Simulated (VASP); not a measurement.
AlAs (zinc blende): the LDA highest Γ mode (no LO-TO splitting) against the volume, with the cell scaled uniformly; LDA's own equilibrium is at 22.395 Å³/atom. VASP (PAW), 400 eV cut-off, 10×10×10 Γ-centred mesh, Gaussian smearing of 0.010 eV, potentials Al As.  These are the first row's settings; the mesh is finer where the gap is small. Fit ln ω as a straight line in ln V.

```csv
V (Å³/atom),ln(ω/cm⁻¹)
20.38,5.9925
21.051,5.9552
21.723,5.9188
22.395,5.8833
23.067,5.8487
23.739,5.8149
```

**Question.** Fit the rows as the text says and predict the value at 19.708.

**Answer.** The slope is -1.16, a mode Grüneisen parameter of 1.16. The line misses the rows by up to 0.0003 and gives 6.0319 at 19.708. The run gave 6.0306, -0.0013 from the line.

Left out are failed runs and those whose mesh is unfit for this quantity.

The compound is AlAs in the zinc blende structure.
